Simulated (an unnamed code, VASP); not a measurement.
# Zr2CF2: VASP beside the unnamed code, part 2 of 2

One calculation is typed for both programs; each brings its own data sets. How far apart do they land? Of the first pair: The structure shown is the start of the unnamed-code relaxation below; VASP solves that cell, so the two are compared at the walk's first step.

VASP 6.6.1 and the unnamed code.

So far: Starting point; the unnamed code: relaxation, PBE.

### Step 3. VASP: single point, PBE, start cell, pair 1

Level of this step: PBE; plane waves and PAW (C, Zr_sv, F) (VASP).

The same cell, functional, mesh and smearing now go to VASP, with its own data sets.

Lines of VASP's logs that name or quote its potential files are left out.

Contents of INCAR:

```
SYSTEM = Zr2CF2
PREC = Accurate
ENCUT = 520
EDIFF = 1E-06
NELM = 120
ISMEAR = 1
SIGMA = 0.2
LREAL = .FALSE.
ALGO = Normal
GGA = PE
NBANDS = 27
LASPH = .TRUE.
LORBIT = 11
LWAVE = .FALSE.
LCHARG = .FALSE.
ISIF = 2
LDIPOL = .TRUE.
IDIPOL = 3
DIPOL = 0.5 0.5 0.301
LVHAR = .TRUE.
GGA_COMPAT = .FALSE.
NELMDL = -8
KPAR = 2
```

Contents of POSCAR:

```
Zr2CF2
1.0
    3.3044670000      0.0000000000      0.0000000000
   -1.6522330000      2.8617520000      0.0000000000
    0.0000000000      0.0000000000     33.2000000000
C Zr F
1 2 2
Direct
    0.0000000000      0.0000000000      0.3012048193
    0.3333333333      0.6666666667      0.3382852108
    0.6666666667      0.3333333333      0.2641244278
    0.6666666667      0.3333333333      0.3784078916
    0.3333333333      0.6666666667      0.2240017470
```

Contents of KPOINTS:

```
Automatic mesh
0
Gamma
12 12 1
0 0 0
```

PAW data sets: C, Zr_sv and F (PBE family, release 64).

Started as:

```bash
mpirun -np 2 vasp_std
```

Numbers of over 12 decimals in the logs are rounded to 6 here.

The program printed:

```text
[banner, memory and clock lines left out]
running    2 mpi-ranks, on    1 nodes
 distrk:  each k-point on    1 cores,    2 groups
 distr:  one band on    1 cores,    1 groups

 POSCAR found type information on POSCAR C ZrF
 POSCAR found :  3 types and       5 ions
 LDA part: xc-table for (Slater+PW92), standard interpolation
 POSCAR, INCAR and KPOINTS ok, starting setup
 FFT: planning ... GRIDC
 FFT: planning ... GRID_SOFT
 FFT: planning ... GRID
 WAVECAR not read
 entering main loop
       N       E                     dE             d eps       ncg     rms          rms(c)
DAV:   1     0.446821702323E+03    0.44682E+03   -0.20032E+04  1258   0.125E+03
DAV:   2     0.418265511066E+01   -0.44264E+03   -0.43631E+03  1337   0.348E+02
DAV:   3    -0.462102014843E+02   -0.50393E+02   -0.50132E+02  1510   0.115E+02
DAV:   4    -0.487429257733E+02   -0.25327E+01   -0.25236E+01  1624   0.239E+01
DAV:   5    -0.488424176970E+02   -0.99492E-01   -0.99478E-01  1564   0.367E+00
DAV:   6    -0.488441181238E+02   -0.17004E-02   -0.17004E-02  1540   0.539E-01
DAV:   7    -0.488441756135E+02   -0.57490E-04   -0.57489E-04  1580   0.774E-02
DAV:   8    -0.488441767662E+02   -0.11527E-05   -0.11528E-05  1396   0.122E-02    0.285E+01
DAV:   9    -0.412473896510E+02    0.75968E+01   -0.45400E+01  1147   0.347E+01    0.103E+01
DAV:  10    -0.412567361398E+02   -0.93465E-02   -0.26622E+00  1521   0.948E+00    0.471E+00
DAV:  11    -0.412168630100E+02    0.39873E-01   -0.26727E-01  1310   0.267E+00    0.746E-01
DAV:  12    -0.412055931649E+02    0.11270E-01   -0.81896E-02  1422   0.106E+00    0.399E-01
DAV:  13    -0.412005549251E+02    0.50382E-02   -0.72211E-03  1417   0.578E-01    0.153E-01
DAV:  14    -0.411978806875E+02    0.26742E-02   -0.37445E-03  1513   0.355E-01    0.880E-02
[...]
DAV:  19    -0.411991913750E+02   -0.31449E-03   -0.54082E-05  1256   0.305E-02    0.944E-03
DAV:  20    -0.411992935103E+02   -0.10214E-03   -0.10944E-05  1169   0.146E-02    0.279E-03
DAV:  21    -0.411993678878E+02   -0.74377E-04   -0.20114E-06  1085   0.583E-03    0.158E-03
DAV:  22    -0.411994047569E+02   -0.36869E-04   -0.11926E-06  1021   0.419E-03    0.656E-04
DAV:  23    -0.411994165725E+02   -0.11816E-04   -0.32134E-07  1001   0.200E-03    0.586E-04
DAV:  24    -0.411994226607E+02   -0.60882E-05   -0.19517E-07   920   0.165E-03    0.323E-04
DAV:  25    -0.411994241151E+02   -0.14544E-05   -0.59085E-08   897   0.999E-04    0.823E-05
DAV:  26    -0.411994246288E+02   -0.51373E-06   -0.18806E-08   832   0.526E-04
   1 F= -.41199425E+02 E0= -.41199408E+02  d E =-.488795E-04
```

Parts of OUTCAR (step 3):

```text
ion  position               nearest neighbor table
   1  0.000  0.000  0.301-   3 2.27   2 2.27   3 2.27   2 2.27   3 2.27   2 2.27
   2  0.333  0.667  0.338-   1 2.27   1 2.27   1 2.27   4 2.33   4 2.33   4 2.33   3 3.11   3 3.11
                             3 3.11
   3  0.667  0.333  0.264-   1 2.27   1 2.27   1 2.27   5 2.33   5 2.33   5 2.33   2 3.11   2 3.11
                             2 3.11
   4  0.667  0.333  0.378-   2 2.33   2 2.33   2 2.33
   5  0.333  0.667  0.224-   3 2.33   3 2.33   3 2.33

  LATTYP: Found a hexagonal cell.
 ALAT       =     3.3044670000
 C/A-ratio  =    10.0470060678

 Subroutine GETGRP returns: Found 12 space group operations
 (whereof  6 operations were pure point group operations)

The static configuration has the point symmetry C_3v.
 The point group associated with its full space group is D_3d.

 Found     19 irreducible k-points:

   k-points           NKPTS =     19   k-points in BZ     NKDIM =     19   number of bands    NBANDS=     27

   dimension x,y,z NGX =    28 NGY =   28 NGZ =  250
   dimension x,y,z NGXF=    56 NGYF=   56 NGZF=  500

   ENCUT  =  520.0 eV  38.22 Ry    6.18 a.u.   6.14  6.14 61.73*2*pi/ulx,y,z

   NELECT =      42.0000    total number of electrons

 k-points in reciprocal lattice and weights: Automatic mesh
   0.00000000  0.00000000  0.00000000       0.007
   0.08333333 -0.00000000  0.00000000       0.042
   0.16666667  0.00000000  0.00000000       0.042
   0.25000000 -0.00000000  0.00000000       0.042
   0.33333333 -0.00000000  0.00000000       0.042
   0.41666667 -0.00000000  0.00000000       0.042
   0.50000000 -0.00000000  0.00000000       0.021
   0.08333333  0.08333333  0.00000000       0.042
   0.16666667  0.08333333  0.00000000       0.083
[...]
0.33333333  0.25000000  0.00000000       0.083
   0.33333333  0.33333333  0.00000000       0.014

 dipolmoment           0.000000      0.000000      0.000000 electrons x Angstroem

 average (electrostatic) potential at core
       1 -55.7869       2 -85.6539       3 -85.6539       4 -83.1012       5 -83.1012

 E-fermi :  -1.3465

 k-point     1 :       0.0000    0.0000    0.0000
  band No.  band energies     occupation
    ...
     16      -8.2026      2.00000
     17      -8.1903      2.00000
     18      -5.6039      2.00000
     19      -4.4123      2.00000
     20      -4.4123      2.00000
     21      -1.1893      0.02718
     22      -1.1893      0.02717
     23      -0.8984     -0.00682
     24       0.5192     -0.00000
     25       0.8914     -0.00000
    ...

 k-point     2 :       0.0833   -0.0000    0.0000
  band No.  band energies     occupation
    ...
     17      -8.0579      2.00000
     18      -5.5346      2.00000
     19      -4.5996      2.00000
     20      -4.4286      2.00000
     21      -1.4339      1.66738
     22      -1.0437     -0.05404
     23      -0.8396     -0.00198
     24       0.6719     -0.00000
     25       0.7962     -0.00000
     26       1.0713     -0.00000
    ...

 k-point     3 :       0.1667    0.0000    0.0000
  band No.  band energies     occupation
    ...
     17      -8.0274      2.00000
     18      -5.3752      2.00000
     19      -4.9835      2.00000
     20      -4.4545      2.00000
     21      -1.9757      2.00008
     22      -0.6281     -0.00000
     23      -0.6261     -0.00000
     24       0.6462     -0.00000
     25       0.7360     -0.00000
     26       1.2657     -0.00000
    ...

  Total        0.0223840      0.0223840     -0.0507093      0.0000000      0.0000000      0.0000000
  in kB        0.1142292      0.1142292     -0.2587777      0.0000000      0.0000000      0.0000000
  external PRESSURE =      -0.0101064 kB  Pullay stress =       0.0000000 kB

  energy-cutoff  :      520.00
  volume of cell :      313.96
      direct lattice vectors                 reciprocal lattice vectors
     3.304467000  0.000000000  0.000000000     0.302620665  0.174718092  0.000000000
    -1.652233000  2.861752000  0.000000000     0.000000000  0.349436289  0.000000000
     0.000000000  0.000000000 33.200000000     0.000000000  0.000000000  0.030120482

 POSITION                                       TOTAL-FORCE (eV/Angst)
 -----------------------------------------------------------------------------------
      0.00000      0.00000     10.00000        -0.000000      0.000000      0.000000
      0.00000      1.90783     11.23107        -0.000000      0.000000     -0.012714
      1.65223      0.95392      8.76893        -0.000000      0.000000      0.012714
      1.65223      0.95392     12.56314         0.000000      0.000000      0.017907
      0.00000      1.90783      7.43686        -0.000000      0.000000     -0.017907
 -----------------------------------------------------------------------------------
    total drift:                               -0.000000      0.000000      0.000115

  FREE ENERGIE OF THE ION-ELECTRON SYSTEM (eV)
  ---------------------------------------------------
  free  energy   TOTEN  =       -41.1994246288 eV

  energy  without entropy=      -41.1993757494  energy(sigma->0) =      -41.19940834

 vacuum level on the upper side and lower side of the slab         2.661         2.661

 total charge
# of ion       s       p       d       tot
------------------------------------------
    1        0.876   1.547   0.000   2.424
    2        2.162   6.007   1.676   9.844
    3        2.162   6.007   1.676   9.844
    4        1.736   4.347   0.000   6.083
    5        1.736   4.347   0.000   6.083
--------------------------------------------------
tot          8.672  22.254   3.352  34.279

[... 3 further parts left out ...]
```

The run ends at a pressure of 0.00 GPa, with forces up to 0.018 eV/Å.

### Step 4. Side by side

Known differences besides the potentials themselves: the unnamed code cuts the interaction across the vacuum, VASP repeats the sheet with a dipole correction (LDIPOL); the cutoff is 420 eV in the unnamed code and 520 eV in VASP. Total energies have different zeros and are not compared.

The largest component of a force difference here is 16 meV/Å. Where the cell holds vacuum, a pressure given here is an average over it and none of the material.

### Step 5. The unnamed code: relaxation, PBE

This run makes the geometry at which the two programs are then compared.

The structure compared here is the end of the unnamed-code relaxation.

This is the run of step 2 again, met here at its other cell.

### Step 6. VASP: single point, PBE, relaxed cell, pair 2

The same cell, functional, mesh and smearing now go to VASP, with its own data sets.

INCAR is that of step 3.

Contents of POSCAR:

```
Zr2CF2
1.0
    3.3044962338      0.0000000000      0.0000000000
   -1.6522481169      2.8617776852      0.0000000000
    0.0000000000      0.0000000000     33.2000000000
C Zr F
1 2 2
Direct
    0.0000000000      0.0000000000      0.3012048193
    0.3333333333      0.6666666667      0.3382669392
    0.6666666667      0.3333333333      0.2641426994
    0.6666666667      0.3333333333      0.3783969159
    0.3333333333      0.6666666667      0.2240127227
```

KPOINTS is that of step 3.

Started as:

```bash
mpirun -np 2 vasp_std
```

The program printed:

```text
[... set-up lines as in an earlier step ...]
 entering main loop
       N       E                     dE             d eps       ncg     rms          rms(c)
DAV:   1     0.446844836363E+03    0.44684E+03   -0.20032E+04  1258   0.125E+03
DAV:   2     0.418299393361E+01   -0.44266E+03   -0.43633E+03  1337   0.349E+02
DAV:   3    -0.462102018474E+02   -0.50393E+02   -0.50132E+02  1510   0.115E+02
DAV:   4    -0.487433136311E+02   -0.25331E+01   -0.25240E+01  1624   0.239E+01
[...]
DAV:  24    -0.411994173957E+02   -0.61152E-05   -0.19784E-07   920   0.168E-03    0.325E-04
DAV:  25    -0.411994188806E+02   -0.14849E-05   -0.60186E-08   897   0.101E-03    0.850E-05
DAV:  26    -0.411994194069E+02   -0.52632E-06   -0.19282E-08   832   0.535E-04
   1 F= -.41199419E+02 E0= -.41199399E+02  d E =-.610494E-04
```

OUTCAR, selected parts (step 6):

```text
  Total        0.0319091      0.0319091     -0.0212358     -0.0000000     -0.0000000      0.0000000
  in kB        0.1628341      0.1628341     -0.1083676     -0.0000000     -0.0000000      0.0000000
  external PRESSURE =       0.0724335 kB  Pullay stress =       0.0000000 kB

 POSITION                                       TOTAL-FORCE (eV/Angst)
 -----------------------------------------------------------------------------------
      0.00000      0.00000     10.00000         0.000000     -0.000000     -0.000000
     -0.00000      1.90785     11.23046        -0.000000      0.000000      0.002782
      1.65225      0.95393      8.76954         0.000000     -0.000000     -0.002782
      1.65225      0.95393     12.56278         0.000000     -0.000000      0.016198
     -0.00000      1.90785      7.43722        -0.000000     -0.000000     -0.016198
 -----------------------------------------------------------------------------------
    total drift:                               -0.000000      0.000000      0.000108

  FREE ENERGIE OF THE ION-ELECTRON SYSTEM (eV)
  ---------------------------------------------------
  free  energy   TOTEN  =       -41.1994194069 eV

  energy  without entropy=      -41.1993583576  energy(sigma->0) =      -41.19939906

[... 1 part as in an earlier step ...]

[... 2 further parts left out ...]
[key lines of the parts left out:]
E-fermi :  -1.3502
```

The run ends at a pressure of 0.01 GPa, with forces up to 0.016 eV/Å.

### Step 7. Side by side

The largest component of a force difference here is 16 meV/Å. Where the cell holds vacuum, a pressure given here is an average over it and none of the material.

### Step 8. Outcome

```json
{"r.m.s. force difference (single point, PBE, start cell, pair 1)": "6 meV/Å", "r.m.s. force difference (single point, PBE, relaxed cell, pair 2)": "6.0 meV/Å"}
```

**Reading.** The r.m.s. force difference is 6 meV/Å (single point, PBE, start cell, pair 1), within the 12 meV/Å picked in this series as the mark of a large difference. Such differences can come from data sets, numerical settings and the points named under the comparisons, not from the functional's error against experiment.

[Lines on the potential files, build, host, timing and source positions are cut from VASP's logs without a mark.]

[Logs are printed without paths, hosts, clocks, repeated set-up lines and the standing remarks that a program may print on its own settings, such as how far it seeks lower states.]

[Hosts, paths, dates, database ids (printed as entryN), source tags and the programs' standing remarks are cut or masked in the printed files.]

[VASP runs that did not converge can be left out without a line of their own.]
